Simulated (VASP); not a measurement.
OSZICAR of a VASP run on TaC (rock salt):

### OSZICAR
```
       N       E                     dE             d eps       ncg     rms          rms(c)
DAV:   1     0.797211267833E+02    0.79721E+02   -0.83063E+03  1848   0.133E+03
DAV:   2    -0.216696063591E+02   -0.10139E+03   -0.97265E+02  2095   0.323E+02
DAV:   3    -0.247406854470E+02   -0.30711E+01   -0.30045E+01  2347   0.504E+01
DAV:   4    -0.247842966829E+02   -0.43611E-01   -0.43266E-01  2145   0.568E+00
DAV:   5    -0.247852023382E+02   -0.90566E-03   -0.89769E-03  2380   0.579E-01    0.250E+01
DAV:   6    -0.214563031578E+02    0.33289E+01   -0.15540E+01  2018   0.316E+01    0.968E+00
DAV:   7    -0.214112652655E+02    0.45038E-01   -0.30191E-01  2040   0.511E+00    0.581E+00
DAV:   8    -0.213895632297E+02    0.21702E-01   -0.63954E-02  1999   0.247E+00    0.384E-01
DAV:   9    -0.213883810174E+02    0.11822E-02   -0.10905E-02  2088   0.690E-01    0.188E-01
DAV:  10    -0.213881552012E+02    0.22582E-03   -0.16210E-03  2087   0.379E-01    0.283E-02
DAV:  11    -0.213881492860E+02    0.59152E-05   -0.46426E-05  2177   0.801E-02    0.194E-02
DAV:  12    -0.213881460974E+02    0.31886E-05   -0.76270E-06  2106   0.290E-02    0.742E-03
DAV:  13    -0.213881458219E+02    0.27554E-06   -0.27222E-07   999   0.650E-03
   1 F= -.21388146E+02 E0= -.21387989E+02  d E =-.213881E+02
       N       E                     dE             d eps       ncg     rms          rms(c)
DAV:   1    -0.216561254685E+02   -0.26798E+00   -0.11006E+01  1866   0.478E+01    0.605E+00
DAV:   2    -0.214072066700E+02    0.24892E+00   -0.41514E-01  1887   0.793E+00    0.220E+00
DAV:   3    -0.213499358835E+02    0.57271E-01   -0.11502E-01  2004   0.345E+00    0.461E-01
DAV:   4    -0.213458432004E+02    0.40927E-02   -0.13619E-02  2149   0.141E+00    0.288E-01
DAV:   5    -0.213461359396E+02   -0.29274E-03   -0.84990E-04  2241   0.303E-01    0.450E-02
DAV:   6    -0.213461195383E+02    0.16401E-04   -0.91797E-05  2122   0.699E-02    0.231E-02
DAV:   7    -0.213461194241E+02    0.11421E-06   -0.25379E-06  1994   0.171E-02
   2 F= -.21346119E+02 E0= -.21345985E+02  d E =0.420264E-01
       N       E                     dE             d eps       ncg     rms          rms(c)
DAV:   1    -0.215446917881E+02   -0.19857E+00   -0.50378E+00  1866   0.311E+01    0.423E+00
DAV:   2    -0.214292183384E+02    0.11547E+00   -0.17365E-01  1878   0.542E+00    0.156E+00
DAV:   3    -0.213995580966E+02    0.29660E-01   -0.62277E-02  1968   0.287E+00    0.243E-01
DAV:   4    -0.213986612344E+02    0.89686E-03   -0.34830E-03  2237   0.690E-01    0.223E-01
DAV:   5    -0.213988044396E+02   -0.14321E-03   -0.30724E-04  2140   0.177E-01    0.235E-02
DAV:   6    -0.213988061598E+02   -0.17202E-05   -0.12161E-05  2185   0.391E-02    0.128E-02
DAV:   7    -0.213988053201E+02    0.83964E-06   -0.43943E-07  1086   0.810E-03
   3 F= -.21398805E+02 E0= -.21398653E+02  d E =-.106595E-01
```

Q: Which electronic solver shows in the log?

A: It is blocked Davidson (ALGO = Normal, or the opening steps of other solvers). The INCAR had ALGO = Normal.

Q: Can the final energy be trusted as converged?

A: Self-consistency was reached. It stopped with EDIFF = 1E-6, NELM = 100, NSW = 60 and EDIFFG = -0.01 after 3 ionic steps (revPBE GGA, plane waves, VASP's PBE PAW potentials (set 64)). Energy and stress use the plane-wave basis of the starting cell.

The compound is TaC in the rock salt structure. This run relaxes it. Symmetry was kept, so distortions that lower it aren't found. The electron count is odd and the run is not spin-polarised, which forces a metal.
